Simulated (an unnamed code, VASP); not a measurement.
**SbMo8 (Mo(110)-c(2x2)-Sb, longbridge site): VASP beside the unnamed code**

Aim: how closely do two programs agree when they are given the same cell, functional and k mesh? Of the first pair: The structure shown is the start of the unnamed-code relaxation below; VASP solves that cell, so the two are compared at the walk's first step.

Method: plane waves, with VASP 6.6.1 beside it; PBE, in the unnamed code.

### Step 1. Starting point

The cell holds 9 atoms: 8 Mo and 1 Sb. Its edges and angles: a = 4.455 Å, b = 3.150 Å, c = 26.221 Å, α = 90.0°, β = 90.0°, γ = 90.0°. Vacuum lies along c.

### Step 2. The unnamed code: relaxation, PBE

The unnamed code runs on its default PAW (the set named soft_2) files.

The two programs are compared at the cell with which this relaxation starts, whose forces are those of its first step.

File input.yaml:

```yaml
crystal:
  lattice:
    - [4.4547727215, 0.0, 0.0]
    - [0.0, 3.15, 0.0]
    - [0.0, 0.0, 26.2213855392]
  atoms:
    - { symbol: Mo, position: [0.0, 0.0, 0.3241628856] }
    - { symbol: Mo, position: [0.5, 0.5, 0.3241628856] }
    - { symbol: Mo, position: [0.0, 0.5, 0.4091082962] }
    - { symbol: Mo, position: [0.5, 0.0, 0.4091082962] }
    - { symbol: Mo, position: [0.0, 0.0, 0.4940537067] }
    - { symbol: Mo, position: [0.5, 0.5, 0.4940537067] }
    - { symbol: Mo, position: [0.0, 0.5, 0.5789991173] }
    - { symbol: Mo, position: [0.5, 0.0, 0.5789991173] }
    - { symbol: Sb, position: [0.0, 0.0, 0.6758371144] }
kpoints:
  mp_grid: { grid: [6, 9, 1] }
hamiltonian:
  xc: pbe
scf:
  occupations: { method: fermi_dirac, width: 0.1 }
  convergence: { dr2_threshold: 1.0e-08 }
efield:
  axis: 3
  dipole_correction: true
  ramp_position: 0.97
  ramp_width: 0.06
relax:
  f_tol: 0.015
  max_steps: 90
  constraints: [{ sites: [0, 1, 2, 3] }]
output:
  write_potential: true
  write_density: true
  volumetric_format: npy
```

On the command line:

```console
$ dft run input.yaml --threads 4 --pin off --max-ram 6144MiB --backend cpu --events-out ev --progress --plain --runs-dir out
```

Numbers of over 12 decimals in the logs are rounded to 6 here.

Output:

```text
Engine: dft, x86_64-unknown-linux-gnu
Pseudopotentials: kind: paw
Pseudopotential: Mo, paw, valence charge 14, recommended cutoff 420 eV (normal), Mo.paw
Pseudopotential: Sb, paw, valence charge 15, recommended cutoff 420 eV (normal), Sb.paw
Functional definition: PBE
  parameter kappa = 0.804
  parameter beta = 0.066725
  exchange = pbe_x(kappa = kappa, mu = beta*pi^2/3)
  correlation = pbe_c(beta = beta)
Crystal: 9 atoms, lattice volume = 367.952 Å³
Basis set: ecut = 420 eV, 7203 PW (Γ), exchange–correlation on 60×48×360 points (8 copies of the dense FFT grid, shifted against one another)
Bands: 77, of which v1, the nominal top of the filled ones, is band 64 counted from 1 (63 counted from 0)
Symmetry: 4 space group operations
Space group: Pmm2 (ITA 25), of the structure as read, at distance tolerance 7.2e-5 Å
k-points: 20 of 54
Non-local potential: Mo, projectors of the file, l = 0: 3, l = 1: 2, l = 2: 2, l = 3: 1
Non-local potential: Sb, projectors of the file, l = 0: 2, l = 1: 2, l = 2: 2, l = 3: 2
PAW form: soft (Blöchl's): semilocal exchange-correlation on the pseudo side does not see the compensation charge
PAW one-centre angular grid: Mo, 590 points (default); XC on 64 Gauss nodes
PAW one-centre angular grid: Sb, 590 points (default); XC on 64 Gauss nodes
Initial density: superposition of atomic densities (neutral atoms: chi_scale 0, normalization atom), corrected by the library's trained network
Initial wavefunctions: pseudopotential atomic-orbital guess
Functional: x = pbe(κ = 0.804, μ = 0.219515), c = pbe(β = 0.066725)
SCF iter   1: F=—  HF=-46129.350068 eV  |F-HF|=—  |Δ(HF+E_count)|=         —  Δρ=6.78e-3  dr2=5.64e0  ethr=1.77e-3  p=0.105 e·Å  D=5.18e-2 V/Å  ΔV_dip=-1.36 eV  dr2_dipole=3.61e0  V_vac-E_F(+/−)=3.58/4.93 eV  ⟨swp⟩=8.8  Hψ=7292  notcnv=0
efield: sawtooth ramp at fractional position 0.9700 (set: `efield.ramp_position`, or a place that a band, a saddle search or an elastic batch's reference lends), width 0.0600; the density the first Hamiltonian is built on has a dipole p = 0.105 e·Å; the dipole correction subtracts the counter field D = 5.18e-2 V/Å, which shifts the + side's vacuum level by -1.36 eV against the − side's; the planar-averaged density in the ramp window peaks in size at 3.0e-5 e/Å³
preconditioner: auto → LDOS  [metal: Δε(μ)=0.075 eV  Ē_g=4.187 eV  σ=0.100 eV  W_gap=0.18  n_scr=66 (ndim 8)  ℏωp=14.1 eV  f_vac=0.516  D(μ)=6.67/eV (n_scr^D=32)  β→1.0]
SCF iter   2: F=—  HF=-46129.279172 eV  |F-HF|=—  |Δ(HF+E_count)|=   7.09e-2  Δρ=5.83e-3  dr2=1.88e0  ethr=1.77e-3  p=-0.029 e·Å  D=-1.44e-2 V/Å  ΔV_dip=0.38 eV  dr2_dipole=7.06e-1  V_vac-E_F(+/−)=5.07/4.69 eV  ⟨swp⟩=3.0  Hψ=2165  notcnv=0
SCF iter   3: F=—  HF=-46129.177237 eV  |F-HF|=—  |Δ(HF+E_count)|=   1.02e-1  Δρ=1.04e-3  dr2=3.70e-2  ethr=1.48e-3  p=0.026 e·Å  D=1.28e-2 V/Å  ΔV_dip=-0.34 eV  dr2_dipole=2.05e-2  V_vac-E_F(+/−)=4.39/4.73 eV  ⟨swp⟩=2.4  Hψ=2264  notcnv=0
SCF iter   4: F=—  HF=-46129.177221 eV  |F-HF|=—  |Δ(HF+E_count)|=   1.63e-5  Δρ=5.43e-4  dr2=2.66e-3  ethr=2.91e-5  p=0.021 e·Å  D=1.02e-2 V/Å  ΔV_dip=-0.27 eV  dr2_dipole=4.09e-4  V_vac-E_F(+/−)=4.44/4.71 eV  ⟨swp⟩=2.1  Hψ=2160  notcnv=0
SCF iter   5: F=—  HF=-46129.177040 eV  |F-HF|=—  |Δ(HF+E_count)|=   1.81e-4  Δρ=1.51e-4  dr2=1.75e-4  ethr=2.09e-6  p=0.019 e·Å  D=9.45e-3 V/Å  ΔV_dip=-0.25 eV  dr2_dipole=1.34e-6  V_vac-E_F(+/−)=4.45/4.70 eV  ⟨swp⟩=2.1  Hψ=2001  notcnv=0
SCF iter   6: F=—  HF=-46129.177049 eV  |F-HF|=—  |Δ(HF+E_count)|=   9.14e-6  Δρ=4.37e-5  dr2=1.34e-5  ethr=1.38e-7  p=0.019 e·Å  D=9.22e-3 V/Å  ΔV_dip=-0.24 eV  dr2_dipole=2.13e-7  V_vac-E_F(+/−)=4.45/4.69 eV  ⟨swp⟩=2.5  Hψ=2113  notcnv=0
SCF iter   7: F=—  HF=-46129.177186 eV  |F-HF|=—  |Δ(HF+E_count)|=   1.37e-4  Δρ=1.92e-5  dr2=3.05e-6  ethr=1.05e-8  p=0.019 e·Å  D=9.12e-3 V/Å  ΔV_dip=-0.24 eV  dr2_dipole=4.45e-10  V_vac-E_F(+/−)=4.45/4.69 eV  ⟨swp⟩=2.5  Hψ=2205  notcnv=0
SCF iter   8: F=—  HF=-46129.177157 eV  |F-HF|=—  |Δ(HF+E_count)|=   2.97e-5  Δρ=5.35e-6  dr2=3.10e-7  ethr=2.40e-9  p=0.018 e·Å  D=9.05e-3 V/Å  ΔV_dip=-0.24 eV  dr2_dipole=4.08e-10  V_vac-E_F(+/−)=4.45/4.69 eV  ⟨swp⟩=2.3  Hψ=2318  notcnv=0
SCF iter   9: F=—  HF=-46129.177157 eV  |F-HF|=—  |Δ(HF+E_count)|=   8.02e-8  Δρ=1.80e-6  dr2=3.89e-8  ethr=2.44e-10  p=0.018 e·Å  D=9.03e-3 V/Å  ΔV_dip=-0.24 eV  dr2_dipole=8.90e-9  V_vac-E_F(+/−)=4.45/4.69 eV  ⟨swp⟩=2.9  Hψ=2766  notcnv=0
SCF iter  10: F=-46129.177157 eV  HF=-46129.177157 eV  |F-HF|=6.33e-9  |Δ(HF+E_count)|=   3.51e-8  Δρ=7.81e-7  dr2=4.87e-9  ethr=7.87e-12  p=0.018 e·Å  D=9.02e-3 V/Å  ΔV_dip=-0.24 eV  dr2_dipole=2.28e-10  V_vac-E_F(+/−)=4.45/4.69 eV  ⟨swp⟩=10.3  Hψ=11260  notcnv=0
SCF 1 converged in 10 iterations: F = -46129.177157 eV  dr2 = 4.87e-9
  greatest PAW one-centre occupation: 0.998 electrons in one spin orbital (limit 2), on the Mo atom at site 1 (counted from 0), in its partial waves of l = 0
[...]
SCF iter   4: F=—  HF=-46129.490441 eV  |F-HF|=—  |Δ(HF+E_count)|=   1.25e-4  Δρ=1.00e-5  dr2=5.04e-7  ethr=2.46e-8  p=-0.001 e·Å  D=-5.39e-4 V/Å  ΔV_dip=0.01 eV  dr2_dipole=3.73e-9  V_vac-E_F(+/−)=4.70/4.68 eV  ⟨swp⟩=2.6  Hψ=2292  notcnv=0
SCF iter   5: F=—  HF=-46129.490412 eV  |F-HF|=—  |Δ(HF+E_count)|=   2.92e-5  Δρ=2.61e-6  dr2=3.04e-8  ethr=3.97e-10  p=-0.001 e·Å  D=-5.43e-4 V/Å  ΔV_dip=0.01 eV  dr2_dipole=4.04e-10  V_vac-E_F(+/−)=4.70/4.68 eV  ⟨swp⟩=2.8  Hψ=3059  notcnv=0
SCF iter   6: F=-46129.490412 eV  HF=-46129.490412 eV  |F-HF|=8.46e-9  |Δ(HF+E_count)|=   4.42e-8  Δρ=9.41e-7  dr2=4.82e-9  ethr=7.87e-12  p=-0.001 e·Å  D=-5.43e-4 V/Å  ΔV_dip=0.01 eV  dr2_dipole=2.40e-10  V_vac-E_F(+/−)=4.70/4.68 eV  ⟨swp⟩=10.2  Hψ=11216  notcnv=0
SCF 5 converged in 6 iterations: F = -46129.490412 eV  dr2 = 4.82e-9
relax step   5: F+E_penalty+E_count = -46129.49041187 eV  Δ(F+E_penalty+E_count) = -2.378e-4 eV  max|allowed force component| = 1.160e-2 eV/Å  Δτ_max = 0.0057 Å  (6 SCF iters, accepted)
NSCF: frozen V_eff on 20 k-points
the band table was solved once a step of the walk had ended and its energy, with any forces and stress, was formed, with the checks that follow a solve (6610 applications of the Hamiltonian). They found nothing against the state; the energy, forces and stress were not computed again (output.eigenvalues in the input reference)
WARN: The output density's exchange-correlation potential varies sharply where the density is thin. Do not read a vacuum level from v_tot or v_xc, or from such a field of the output density. On a cell that repeats whose density bears no net charge and no dipole along the vacuum's axis use v_es (v_loc + v_h of the components); under efield.dipole_correction with no amplitude use v_es + v_field, which holds any externa [...]
SCF converged after 6 iterations
Free energy (F): -46129.490412 eV
Harris-Foulkes:  -46129.490412 eV  (|F-HF|=8.46e-9)
Internal energy: -46129.263347 eV  (E = F + TS)
E sigma→0 (E₀):  -46129.376879 eV
Entropy (-TS):   -0.227065 eV (-25.229 meV/atom)
Fermi energy:    5.259999 eV
Dipole field:    D = -0.000558 V/Å  (p = -0.001135 e·Å, saw-weighted, corrected)
Work function:   Φ+ = 4.6987 eV   Φ− = 4.6841 eV
Levels:          The Fermi level and band energies are counted from a zero that moves with the ramp; work functions are not
--- Per-component energies (eV) ---
  E_band       = -2425.704648
  E_kinetic    = 3725.984808
  E_local      = -175774.073103  (includes V_loc(G=0)·N_el)
  E_nonlocal   = 1506.615977
  E_hartree    = 85841.886983
  E_xc         = -1601.165669
  E_vxc        = -1921.205491  (∫ρ·V_xc dr)
  E_paw        = -30185.901480  (= ΣΔE_a)
  E_vpaw       = -1646.754517  (= ΣTr[D̂ρ^β])
  E_aug_tail   = 0.000337  (compensation charges beyond the density's cutoff)
  E_efield     = 0.000000  (sawtooth field / dipole correction)
  E_vefield    = -0.043213  (∫n·V_field dr)
  E_ewald      = 70357.388799
  E_smearing   = -0.227065  (= −TS)
  E_closure    = -0.000000  (closes the sum)
  Σ components = -46129.490412   (vs F -46129.490412, Δ=0.00e0)
--- Forces (eV/Å), atoms counted from 1 ---
  atom   1  Mo     0.00000000     0.00000000     0.41235194
  atom   2  Mo     0.00000000     0.00000000     0.59436836
  atom   3  Mo     0.00000000    -0.00000000    -0.44977212
  atom   4  Mo     0.00000000    -0.00000000    -0.55362606
  atom   5  Mo     0.00000000    -0.00000000    -0.00518905
  atom   6  Mo     0.00000000    -0.00000000    -0.00000101
  atom   7  Mo     0.00000000    -0.00000000    -0.01039546
  atom   8  Mo     0.00000000     0.00000000     0.01160229
  atom   9  Sb     0.00000000     0.00000000     0.00065985
  max |Σ_I F_I| component: 1.27e-6 eV/Å
--- Band table (eV; the first three rows and the last of 20) ---
  k-point 0: bands = [... 60 lower, 4.7366, 5.6255, 5.6302, 5.8861, 6.0296, 6.3401, 6.4698, 6.4893, ... 9 higher]
  k-point 1: bands = [... 60 lower, 4.6408, 4.8469, 5.6299, 5.9628, 6.2274, 6.3818, 6.4314, 6.5693, ... 9 higher]
  k-point 2: bands = [... 60 lower, 4.4406, 4.7167, 5.1402, 5.4259, 5.7657, 5.9555, 6.4595, 6.5818, ... 9 higher]
  k-point 19: bands = [... 60 lower, 5.2136, 5.8593, 6.2652, 6.4847, 6.6533, 6.6615, 6.6916, 6.8241, ... 9 higher]
--- Relaxed structure (5 steps of the walk, 5 accepted, 0 SCFs on fresh bases) ---
  F+E_penalty+E_count = -46129.49041187 eV   max|allowed force component| = 1.160e-2 eV/Å
  atoms:
    - { symbol: Mo, position: [0.0, 0.0, 0.3241628856] }
    - { symbol: Mo, position: [0.5, 0.500000, 0.3241628856] }
    - { symbol: Mo, position: [0.0, 0.500000, 0.4091082962] }
    - { symbol: Mo, position: [0.5, 0.0, 0.4091082962] }
    - { symbol: Mo, position: [0.0, -2.0546609468583447e-19, 0.493609] }
    - { symbol: Mo, position: [0.5, 0.500000, 0.495356] }
    - { symbol: Mo, position: [0.0, 0.500000, 0.576721] }
    - { symbol: Mo, position: [0.5, 1.004601384404362e-18, 0.581173] }
    - { symbol: Sb, position: [0.0, -5.459475464992622e-18, 0.664022] }
```

Elapsed: 62 s, on 4 threads of Intel Xeon Platinum 8375C at 2.90GHz (Ice Lake), shared host; peak memory 1.2 GiB.

### Step 3. VASP: single point, PBE, start cell, pair 1

The same cell, functional, mesh and smearing now go to VASP, with its own data sets.

Lines of VASP's logs that name or quote its potential files are left out.

File INCAR:

```
SYSTEM = SbMo8
PREC = Accurate
ENCUT = 400
EDIFF = 1E-06
NELM = 120
ISMEAR = -1
SIGMA = 0.1
LREAL = .FALSE.
ALGO = Normal
GGA = PE
NBANDS = 72
LASPH = .TRUE.
LORBIT = 11
LWAVE = .FALSE.
LCHARG = .FALSE.
ISIF = 2
LDIPOL = .TRUE.
IDIPOL = 3
DIPOL = 0.5 0.5 0.475
LVHAR = .TRUE.
GGA_COMPAT = .FALSE.
NELMDL = -8
KPAR = 2
```

File POSCAR:

```
SbMo8
1.0
    4.4547727215      0.0000000000      0.0000000000
    0.0000000000      3.1500000000      0.0000000000
    0.0000000000      0.0000000000     26.2213855392
Mo Sb
8 1
Direct
    0.0000000000      0.0000000000      0.3241628856
    0.5000000000      0.5000000000      0.3241628856
    0.0000000000      0.5000000000      0.4091082824
    0.5000000000      0.0000000000      0.4091082824
    0.0000000000      0.0000000000      0.4940537174
    0.5000000000      0.5000000000      0.4940537174
    0.0000000000      0.5000000000      0.5789991142
    0.5000000000      0.0000000000      0.5789991142
    0.0000000000      0.0000000000      0.6758371320
```

File KPOINTS:

```
Automatic mesh
0
Gamma
6 9 1
0 0 0
```

Potentials, in the order of the species: Mo_sv and Sb (PBE family, release 64).

On the command line:

```console
$ mpirun -np 2 vasp_std
```

Output:

```text
[banner, memory and clock lines left out]
running    2 mpi-ranks, on    1 nodes
 distrk:  each k-point on    1 cores,    2 groups
 distr:  one band on    1 cores,    1 groups

 POSCAR found type information on POSCAR MoSb
 POSCAR found :  2 types and       9 ions
 LDA part: xc-table for (Slater+PW92), standard interpolation
 POSCAR, INCAR and KPOINTS ok, starting setup
 FFT: planning ... GRIDC
 FFT: planning ... GRID_SOFT
 FFT: planning ... GRID
 WAVECAR not read
 entering main loop
       N       E                     dE             d eps       ncg     rms          rms(c)
DAV:   1     0.102555901179E+04    0.10256E+04   -0.66653E+04  4000   0.121E+03
DAV:   2    -0.513448044905E+02   -0.10769E+04   -0.10453E+04  3328   0.397E+02
DAV:   3    -0.928235805055E+02   -0.41479E+02   -0.39919E+02  3760   0.652E+01
DAV:   4    -0.945160362965E+02   -0.16925E+01   -0.16482E+01  3944   0.107E+01
DAV:   5    -0.945757462728E+02   -0.59710E-01   -0.59108E-01  3720   0.171E+00
DAV:   6    -0.945786355088E+02   -0.28892E-02   -0.28768E-02  4064   0.314E-01
DAV:   7    -0.945787425702E+02   -0.10706E-03   -0.10688E-03  3632   0.538E-02
DAV:   8    -0.945787495017E+02   -0.69315E-05   -0.69218E-05  3216   0.106E-02    0.369E+01
DAV:   9    -0.930375024431E+02    0.15412E+01   -0.38888E+01  3792   0.254E+01    0.163E+01
DAV:  10    -0.198777678267E+03   -0.10574E+03   -0.73988E+02  4088   0.633E+01    0.463E+01
DAV:  11    -0.112255569019E+03    0.86522E+02   -0.41489E+02  4096   0.434E+01    0.386E+01
DAV:  12    -0.882512000397E+02    0.24004E+02   -0.11956E+02  3984   0.255E+01    0.940E+00
DAV:  13    -0.884713515692E+02   -0.22015E+00   -0.26496E+01  3824   0.115E+01    0.555E+00
DAV:  14    -0.883798128739E+02    0.91539E-01   -0.41084E+00  3832   0.696E+00    0.477E+00
[...]
DAV:  31    -0.881677519421E+02   -0.21156E-04   -0.35730E-06  2600   0.653E-03    0.504E-03
DAV:  32    -0.881677635826E+02   -0.11641E-04   -0.11704E-06  2208   0.364E-03    0.343E-03
DAV:  33    -0.881677734329E+02   -0.98503E-05   -0.10787E-06  2288   0.224E-03    0.272E-03
DAV:  34    -0.881677818556E+02   -0.84227E-05   -0.87534E-07  2160   0.429E-03    0.259E-03
DAV:  35    -0.881677863264E+02   -0.44709E-05   -0.43585E-07  2112   0.275E-03    0.113E-03
DAV:  36    -0.881677889128E+02   -0.25863E-05   -0.14791E-07  1816   0.113E-03    0.993E-04
DAV:  37    -0.881677899404E+02   -0.10277E-05   -0.70701E-08  1768   0.745E-04    0.591E-04
DAV:  38    -0.881677906498E+02   -0.70937E-06   -0.57795E-08  1808   0.493E-04
   1 F= -.88167791E+02 E0= -.88052211E+02  d E =-.231160E+00
```

OUTCAR, selected parts (step 3):

```text
ion  position               nearest neighbor table
   1  0.000  0.000  0.324-   3 2.73   3 2.73   2 2.73   2 2.73   2 2.73   2 2.73   4 3.15   4 3.15

  LATTYP: Found a simple orthorhombic cell.
 ALAT       =     3.1500000000
 B/A-ratio  =     1.4142135624
 C/A-ratio  =     8.3242493775

 Subroutine GETGRP returns: Found  4 space group operations
 (whereof  4 operations were pure point group operations)

The static configuration has the point symmetry C_2v.

 Found     20 irreducible k-points:

   k-points           NKPTS =     20   k-points in BZ     NKDIM =     20   number of bands    NBANDS=     72

   dimension x,y,z NGX =    30 NGY =   24 NGZ =  180
   dimension x,y,z NGXF=    60 NGYF=   48 NGZF=  360

   ENCUT  =  400.0 eV  29.40 Ry    5.42 a.u.   7.26  5.14 42.76*2*pi/ulx,y,z

   NELECT =     117.0000    total number of electrons

 k-points in reciprocal lattice and weights: Automatic mesh
   0.00000000  0.00000000  0.00000000       0.019
   0.16666667  0.00000000  0.00000000       0.037
   0.33333333  0.00000000  0.00000000       0.037
   0.50000000  0.00000000  0.00000000       0.019
   0.00000000  0.11111111  0.00000000       0.037
   0.16666667  0.11111111  0.00000000       0.074
   0.33333333  0.11111111  0.00000000       0.074
   0.50000000  0.11111111  0.00000000       0.037
   0.00000000  0.22222222  0.00000000       0.037
[...]
0.33333333  0.44444444  0.00000000       0.074
   0.50000000  0.44444444  0.00000000       0.037

 dipolmoment           0.000000      0.000000     -0.017722 electrons x Angstroem

 average (electrostatic) potential at core
       1 -79.4550       2 -79.4466       3 -79.6225       4 -79.6315       5 -79.5422
       6 -79.5705       7 -79.5014       8 -79.5027       9 -90.3225

 E-fermi :   2.2230

 k-point     1 :       0.0000    0.0000    0.0000
  band No.  band energies     occupation
    ...
     52       0.8099      2.00000
     53       0.8613      2.00000
     54       1.3528      1.99967
     55       1.6682      1.99224
     56       1.6787      1.99139
     57       2.5978      0.04607
     58       2.6700      0.02265
     59       2.8743      0.00296
     60       3.0143      0.00073
     61       3.2546      0.00007
    ...

 k-point     2 :       0.1667    0.0000    0.0000
  band No.  band energies     occupation
    ...
     53       0.9741      1.99999
     54       1.0508      1.99998
     55       1.2223      1.99991
     56       1.3211      1.99976
     57       2.1238      1.45921
     58       2.5609      0.06593
     59       2.6387      0.03085
     60       2.7822      0.00743
     61       2.8821      0.00274
     62       2.9114      0.00205
    ...

 k-point     3 :       0.3333    0.0000    0.0000
  band No.  band energies     occupation
    ...
     56       1.4859      1.99874
     57       1.7636      1.97999
     58       1.8395      1.95775
     59       2.1066      1.52435
     60       2.1528      1.33769
     61       2.3330      0.49960
     62       2.5065      0.11102
     63       2.5683      0.06136
     64       2.7627      0.00903
     65       2.8258      0.00481
    ...

  Total       -6.6664690     -5.5094915     -7.6050596      0.0000000      0.0000000      0.0000000
  in kB      -29.0278390    -23.9900063    -33.1147488      0.0000000      0.0000000      0.0000000
  external PRESSURE =     -28.7108647 kB  Pullay stress =       0.0000000 kB

  energy-cutoff  :      400.00
  volume of cell :      367.95
      direct lattice vectors                 reciprocal lattice vectors
     4.454772722  0.000000000  0.000000000     0.224478343  0.000000000  0.000000000
     0.000000000  3.150000000  0.000000000     0.000000000  0.317460317  0.000000000
     0.000000000  0.000000000 26.221385539     0.000000000  0.000000000  0.038136810

 POSITION                                       TOTAL-FORCE (eV/Angst)
 -----------------------------------------------------------------------------------
      0.00000      0.00000      8.50000         0.000000      0.000000      0.387156
      2.22739      1.57500      8.50000         0.000000      0.000000      0.566594
      0.00000      1.57500     10.72739         0.000000      0.000000     -0.472336
      2.22739      0.00000     10.72739         0.000000      0.000000     -0.675681
      0.00000      0.00000     12.95477         0.000000      0.000000     -0.012756
      2.22739      1.57500     12.95477         0.000000      0.000000      0.555664
      0.00000      1.57500     15.18216         0.000000      0.000000      0.668511
      2.22739      0.00000     15.18216         0.000000      0.000000      0.679726
      0.00000      0.00000     17.72139         0.000000      0.000000     -1.696877
 -----------------------------------------------------------------------------------
    total drift:                                0.000000      0.000000     -0.000924

  FREE ENERGIE OF THE ION-ELECTRON SYSTEM (eV)
  ---------------------------------------------------
  free  energy   TOTEN  =       -88.1677906498 eV

  energy  without entropy=      -87.9366303800  energy(sigma->0) =      -88.05221051

 vacuum level on the upper side and lower side of the slab         6.680         6.909

 total charge
# of ion       s       p       d       tot
------------------------------------------
    1        2.373   6.131   3.875  12.379
    2        2.373   6.131   3.877  12.380
    3        2.380   6.204   3.909  12.493
    4        2.381   6.203   3.909  12.493
    5        2.379   6.209   3.908  12.495
    6        2.377   6.207   3.908  12.491
    7        2.353   6.173   3.883  12.410
    8        2.351   6.147   3.867  12.364
    9        1.209   1.114   0.025   2.348
--------------------------------------------------
tot         20.175  50.519  31.161 101.854

[... 3 further parts left out ...]
```

(Part 1 of 2 ends here.)

[Lines on the potential files, build, host, timing and source positions are cut from VASP's logs without a mark.]

[Logs are printed without paths, hosts, clocks, repeated set-up lines and the standing remarks that a program may print on its own settings, such as how far it seeks lower states.]

[Hosts, paths, dates, database ids (printed as entryN), source tags and the programs' standing remarks are cut or masked in the printed files.]

[VASP runs that did not converge can be left out without a line of their own.]
